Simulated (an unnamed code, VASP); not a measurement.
# ReW (ReW in the B2 ordering) in two plane-wave programs, part 2 of 2

Aim: how closely do two programs agree when they are given the same cell, functional and k mesh? The cell is generated by rule, not measured, and may not be a known phase. The cell is taken from a series of runs on this material, whose earlier steps may have relaxed, scaled, displaced or heated it; both programs get it as it stands.

VASP 6.6.1 and the unnamed code.

So far: The structure; the unnamed code: relaxation of cell and atoms, PBE.

## (3) VASP: relaxation of cell and atoms, PBE

Level of this step: VASP Kohn-Sham DFT of a periodic cell, PBE, VASP PAW PBE potentials, recommended; plane waves and PAW (Re, W_sv); invented cell (VASP).

The same cell, functional, mesh and smearing now go to VASP, with its own data sets.

Lines of VASP's logs that name or quote its potential files are left out.

Input file INCAR:

```
SYSTEM = ReW
PREC = Accurate ; ENCUT = 600
EDIFF = 1E-7 ; ISMEAR = 0
SIGMA = 0.1 ; LREAL = .FALSE.
LASPH = .TRUE. ; NELM = 100
ALGO = Fast ; ISIF = 3
LWAVE = .FALSE. ; LCHARG = .FALSE.
GGA = PE ; IBRION = 2
NSW = 100 ; EDIFFG = -0.005
```

Input file POSCAR:

```
ReW
1.0
    3.1237200000      0.0000000000      0.0000000000
    0.0000000000      3.1237200000      0.0000000000
    0.0000000000      0.0000000000      3.1237200000
Re W
1 1
Direct
    0.0000000000      0.0000000000      0.0000000000
    0.5000000000      0.5000000000      0.5000000000
```

Input file KPOINTS:

```
regular mesh
0
G
  10 10 10
  0 0 0
```

PAW data sets: Re and W_sv (PBE family, release 64).

The run is started by

```
$ mpirun -np 1 vasp_std > vasp.out
```

Numbers of over 12 decimals in the logs are rounded to 6 here.

What it wrote:

```text
[banner, memory and clock lines left out]
POSCAR found type information on POSCAR ReW
 POSCAR found :  2 types and       2 ions
 LDA part: xc-table for (Slater+PW92), standard interpolation
 POSCAR, INCAR and KPOINTS ok, starting setup
 FFT: planning ... GRIDC
 FFT: planning ... GRID_SOFT
 FFT: planning ... GRID
 WAVECAR not read
 entering main loop
N       E                     dE             d eps       ncg     rms          rms(c)
DAV:   1     0.150892433751E+03    0.15089E+03   -0.13604E+04  2406   0.196E+03
DAV:   2    -0.224868530894E+02   -0.17338E+03   -0.17024E+03  2652   0.642E+02
DAV:   3    -0.263567697226E+02   -0.38699E+01   -0.38126E+01  2372   0.850E+01
DAV:   4    -0.264813624326E+02   -0.12459E+00   -0.12011E+00  2284   0.923E+00
DAV:   5    -0.264867515956E+02   -0.53892E-02   -0.51149E-02  2308   0.183E+00    0.367E+01
RMM:   6    -0.254221642613E+02    0.10646E+01   -0.50198E-01  1880   0.213E+01    0.164E+01
RMM:   7    -0.251659514201E+02    0.25621E+00   -0.32100E+00  2154   0.231E+01    0.412E+00
RMM:   8    -0.251692356895E+02   -0.32843E-02   -0.18356E-01  2210   0.500E+00    0.160E+00
RMM:   9    -0.251682467408E+02    0.98895E-03   -0.48292E-02  2091   0.212E+00    0.105E+00
RMM:  10    -0.251677096903E+02    0.53705E-03   -0.11088E-02  2340   0.833E-01    0.448E-01
RMM:  11    -0.251678472234E+02   -0.13753E-03   -0.46798E-03  2029   0.714E-01    0.166E-01
RMM:  12    -0.251679188855E+02   -0.71662E-04   -0.13628E-03  2233   0.303E-01    0.802E-03
RMM:  13    -0.251679846483E+02   -0.65763E-04   -0.67110E-04  2324   0.114E-01    0.735E-03
RMM:  14    -0.251680023057E+02   -0.17657E-04   -0.18199E-04  2282   0.639E-02    0.166E-02
[...]
RMM:  19    -0.251680289429E+02   -0.15969E-05   -0.14661E-05  1381   0.249E-02    0.201E-03
RMM:  20    -0.251680293401E+02   -0.39726E-06   -0.63846E-06  1283   0.273E-02    0.547E-03
RMM:  21    -0.251680298649E+02   -0.52472E-06   -0.59051E-06  1321   0.264E-02    0.125E-03
RMM:  22    -0.251680300416E+02   -0.17671E-06   -0.27285E-06  1264   0.276E-02    0.638E-03
RMM:  23    -0.251680303365E+02   -0.29488E-06   -0.27334E-06  1318   0.249E-02    0.384E-04
RMM:  24    -0.251680304395E+02   -0.10305E-06   -0.12668E-06  1238   0.218E-02    0.552E-03
RMM:  25    -0.251680305598E+02   -0.12029E-06   -0.12833E-06  1261   0.240E-02    0.200E-03
RMM:  26    -0.251680306309E+02   -0.71122E-07   -0.71626E-07  1193   0.225E-02
   1 F= -.25168031E+02 E0= -.25162829E+02  d E =-.251680E+02
[...]
2 F= -.24949448E+02 E0= -.24943272E+02  d E =0.218583E+00
[...]
3 F= -.25185937E+02 E0= -.25180526E+02  d E =-.179063E-01
       N       E                     dE             d eps       ncg     rms          rms(c)
DAV:   1    -0.251860895627E+02   -0.15276E-03   -0.42110E-03  2548   0.225E+00    0.162E-01
RMM:   2    -0.251859986633E+02    0.90899E-04   -0.36491E-04  2241   0.217E-01    0.846E-02
RMM:   3    -0.251859669169E+02    0.31746E-04   -0.36568E-05  1861   0.202E-01    0.204E-02
RMM:   4    -0.251859650439E+02    0.18730E-05   -0.65713E-05  2248   0.823E-02    0.217E-02
RMM:   5    -0.251859663751E+02   -0.13311E-05   -0.12427E-05  2110   0.396E-02    0.100E-02
RMM:   6    -0.251859669727E+02   -0.59762E-06   -0.28331E-06  1698   0.277E-02    0.388E-03
RMM:   7    -0.251859670345E+02   -0.61849E-07   -0.11265E-06  1420   0.287E-02    0.617E-03
RMM:   8    -0.251859670806E+02   -0.46095E-07   -0.53551E-07  1329   0.261E-02
   4 F= -.25185967E+02 E0= -.25180564E+02  d E =-.179364E-01
[... lines that VASP prints between these steps are left out, but for these:]
WARNING in EDDRMM: call to ZHEGV failed, returncode =   8  4      7
WARNING in EDDRMM: call to ZHEGV failed, returncode =   8  4     11
WARNING in EDDRMM: call to ZHEGV failed, returncode =   8  4      9
WARNING in EDDRMM: call to ZHEGV failed, returncode =   8  4     10
WARNING in EDDRMM: call to ZHEGV failed, returncode =   8  4      7
WARNING in EDDRMM: call to ZHEGV failed, returncode =   8  4      7
WARNING in EDDRMM: call to ZHEGV failed, returncode =   8  4      8
WARNING in EDDRMM: call to ZHEGV failed, returncode =   8  4     13
WARNING in EDDRMM: call to ZHEGV failed, returncode =   8  4     10
WARNING in EDDRMM: call to ZHEGV failed, returncode =   8  4      8
WARNING in EDDRMM: call to ZHEGV failed, returncode =   8  4      7
WARNING in EDDRMM: call to ZHEGV failed, returncode =   8  4      6
WARNING in EDDRMM: call to ZHEGV failed, returncode =   8  4     10
WARNING in EDDRMM: call to ZHEGV failed, returncode =   8  4     12
WARNING in EDDRMM: call to ZHEGV failed, returncode =   8  4      9
WARNING in EDDRMM: call to ZHEGV failed, returncode =   8  4      8
WARNING in EDDRMM: call to ZHEGV failed, returncode =   8  4      5
WARNING in EDDRMM: call to ZHEGV failed, returncode =   8  4      7
WARNING in EDDRMM: call to ZHEGV failed, returncode =   8  4      8
WARNING in EDDRMM: call to ZHEGV failed, returncode =   8  4      8
WARNING in EDDRMM: call to ZHEGV failed, returncode =   8  4     10
WARNING in EDDRMM: call to ZHEGV failed, returncode =   8  4     10
WARNING in EDDRMM: call to ZHEGV failed, returncode =   8  4      9
WARNING in EDDRMM: call to ZHEGV failed, returncode =   8  4     11
WARNING in EDDRMM: call to ZHEGV failed, returncode =   8  4     10
WARNING in EDDRMM: call to ZHEGV failed, returncode =   8  4      8
WARNING in EDDRMM: call to ZHEGV failed, returncode =   8  4      7
WARNING in EDDRMM: call to ZHEGV failed, returncode =   8  4      7
 ZBRENT: interpolating
 reached required accuracy - stopping structural energy minimisation
```

OUTCAR, selected parts (step 3):

```text
 ion  position               nearest neighbor table
   1  0.000  0.000  0.000-   2 2.71   2 2.71   2 2.71   2 2.71   2 2.71   2 2.71   2 2.71   2 2.71

   2  0.500  0.500  0.500-   1 2.71   1 2.71   1 2.71   1 2.71   1 2.71   1 2.71   1 2.71   1 2.71

----------------------------------------------------------------------------------------

  volume of cell :      30.4801

  direct lattice vectors                    reciprocal lattice vectors
     3.123720000  0.000000000  0.000000000     0.320131126  0.000000000  0.000000000
     0.000000000  3.123720000  0.000000000     0.000000000  0.320131126  0.000000000
     0.000000000  0.000000000  3.123720000     0.000000000  0.000000000  0.320131126

 Following reciprocal coordinates:
            Coordinates               Weight
  0.000000  0.000000  0.000000      1.000000
  0.100000  0.000000  0.000000      6.000000
  0.200000  0.000000  0.000000      6.000000
  0.300000  0.000000  0.000000      6.000000
  0.400000  0.000000  0.000000      6.000000
  0.500000  0.000000  0.000000      3.000000
  0.100000  0.100000  0.000000     12.000000
  0.200000  0.100000  0.000000     24.000000
  0.300000  0.100000  0.000000     24.000000
  0.400000  0.100000  0.000000     24.000000
  0.500000  0.100000  0.000000     12.000000
  0.200000  0.200000  0.000000     12.000000
  0.300000  0.200000  0.000000     24.000000
  0.400000  0.200000  0.000000     24.000000
  0.500000  0.200000  0.000000     12.000000
  0.300000  0.300000  0.000000     12.000000
  0.400000  0.300000  0.000000     24.000000
  0.500000  0.300000  0.000000     12.000000
  0.400000  0.400000  0.000000     12.000000
  0.500000  0.400000  0.000000     12.000000
  0.500000  0.500000  0.000000      3.000000
  0.100000  0.100000  0.100000      8.000000
  0.200000  0.100000  0.100000     24.000000
  0.300000  0.100000  0.100000     24.000000
 [... further k-points ...]
   k-points           NKPTS =     56   k-points in BZ     NKDIM =     56   number of bands    NBANDS=     14
[...]
1     -64.4990      2.00000
      2     -28.8635      2.00000
      3     -28.6251      2.00000
      4     -28.6022      2.00000
      5       4.1595      2.00000
      6       4.2598      2.00000
      7       6.2407      2.00000
      8       6.7484      2.00000
      9       7.8612      2.00000
     10       8.1874      2.00000
     11       8.8389      2.00000
     12       9.3981      2.00000
     13      10.9919      0.00000
     14      11.6960      0.00000

 k-point    12 :       0.2000    0.2000    0.0000
  band No.  band energies     occupation
      1     -64.5037      2.00000
      2     -28.7035      2.00000
      3     -28.6830      2.00000
      4     -28.6043      2.00000
      5       1.5304      2.00000
      6       4.4297      2.00000
      7       4.9537      2.00000
      8       7.0474      2.00000
      9       7.5407      2.00000
     10       9.2543      2.00000
     11      10.1386      0.51574
     12      10.2124      0.09039
     13      10.6961      0.00000
     14      11.4791      0.00000

 k-point    13 :       0.3000    0.2000    0.0000
  band No.  band energies     occupation
      1     -64.5006      2.00000
      2     -28.7691      2.00000
      3     -28.6850      2.00000
      4     -28.6004      2.00000
      5       2.3382      2.00000
      6       4.6210      2.00000
      7       5.6454      2.00000
      8       6.8068      2.00000
      9       7.4008      2.00000
     10       8.4975      2.00000
     11       9.5051      2.00000
     12      10.3764      0.00006
     13      10.7330      0.00000
     14      11.8452      0.00000

 k-point    14 :       0.4000    0.2000    0.0000
  band No.  band energies     occupation
      1     -64.4981      2.00000
      2     -28.8279      2.00000
      3     -28.6803      2.00000
      4     -28.5972      2.00000
      5       3.2154      2.00000
      6       4.5159      2.00000
      7       6.2543      2.00000
      8       6.8112      2.00000
      9       7.2783      2.00000
     10       7.6744      2.00000
     11       9.5388      2.00000
     12      10.0525      1.42965
     13      11.6252      0.00000
     14      12.2191      0.00000

 [... further k-points ...]

------------------------ aborting loop because EDIFF is reached ----------------------------------------

  FORCE on cell =-STRESS in cart. coord.  units (eV):
  Direction    XX          YY          ZZ          XY          YZ          ZX
  --------------------------------------------------------------------------------------
  augment    74.69535    74.69535    74.69535     0.00000     0.00000     0.00000
  -------------------------------------------------------------------------------------
  Total       -0.0041640     -0.0041640     -0.0041640     -0.0000000     -0.0000000      0.0000000
  in kB       -0.2138490     -0.2138490     -0.2138490     -0.0000000     -0.0000000      0.0000000
  external PRESSURE =      -0.2138490 kB  Pullay stress =       0.0000000 kB

 VOLUME and BASIS-vectors are now :
 -----------------------------------------------------------------------------
  energy-cutoff  :      600.00
  volume of cell :       31.20
      direct lattice vectors                 reciprocal lattice vectors
     3.148022868  0.000000000  0.000000000     0.317659700 -0.000000000  0.000000000
     0.000000000  3.148022868  0.000000000    -0.000000000  0.317659700 -0.000000000
    -0.000000000  0.000000000  3.148022868    -0.000000000 -0.000000000  0.317659700

 POSITION                                       TOTAL-FORCE (eV/Angst)
 -----------------------------------------------------------------------------------
      0.00000      0.00000      0.00000        -0.000000     -0.000000      0.000000
      1.57401      1.57401      1.57401         0.000000      0.000000      0.000000
 -----------------------------------------------------------------------------------
    total drift:                                0.000000      0.000000      0.000000

  FREE ENERGIE OF THE ION-ELECTRON SYSTEM (eV)
  ---------------------------------------------------
  free  energy   TOTEN  =       -25.1859670806 eV

  energy  without entropy=      -25.1751618690  energy(sigma->0) =      -25.18056447

 reached required accuracy - stopping structural energy minimisation

[... 10 further parts left out ...]
```

CONTCAR:

```
ReW
   1.00000000000000
     3.1480228677268181    0.0000000000000000    0.0000000000000000
     0.0000000000000000    3.1480228677268181    0.0000000000000000
    -0.0000000000000000    0.0000000000000000    3.1480228677268181
  Re              W
     1     1
Direct
     0.0000000000000000    0.0000000000000000    0.0000000000000000
     0.5000000000000000    0.5000000000000000    0.5000000000000000
```

This run has no spin polarisation. Its electron count is odd, so without a moment it is a metal by construction. The data set Re keeps the semicore shell frozen, which is cheaper and a little less accurate.

## (4) Side by side

Known differences besides the potentials themselves: the data sets hold 29 valence electrons in the unnamed code (on its PAW soft_1 files) and 21 in VASP; the cutoff is 420 eV in the unnamed code and 600 eV in VASP; the unnamed code adds a Pulay correction to the stress that steers its cell, VASP none. Total energies have different zeros and are not compared.

The two programs side by side:

```
                                         quantity  unnamed  VASP  difference
                                      volume (Å³)   31.17  31.20     -0.10 %
edge a after relaxation, in the typed setting (Å)   3.147  3.148     -0.03 %
```

## (5) What came out

| Property | Result |
| --- | --- |
| difference in volume (relaxation of cell and atoms, PBE) | -0.098 % |

**Reading.** The difference in volume is -0.098 % (relaxation of cell and atoms, PBE), within the 1.2 % picked in this series as the mark of a large difference, as far as the stopping tolerances let one tell. The data sets hold unlike numbers of valence electrons (29 in the unnamed code and 21 in VASP), so part of the differences may come from the potentials. How closely two codes agree says nothing of how well the functional describes the real material.

[Lines on the potential files, build, host, timing and source positions are cut from VASP's logs without a mark.]

[Logs are printed without paths, hosts, clocks, repeated set-up lines and the standing remarks that a program may print on its own settings, such as how far it seeks lower states.]

[Hosts, paths, dates, database ids (printed as entryN), source tags and the programs' standing remarks are cut or masked in the printed files.]

[VASP runs that did not converge can be left out without a line of their own.]
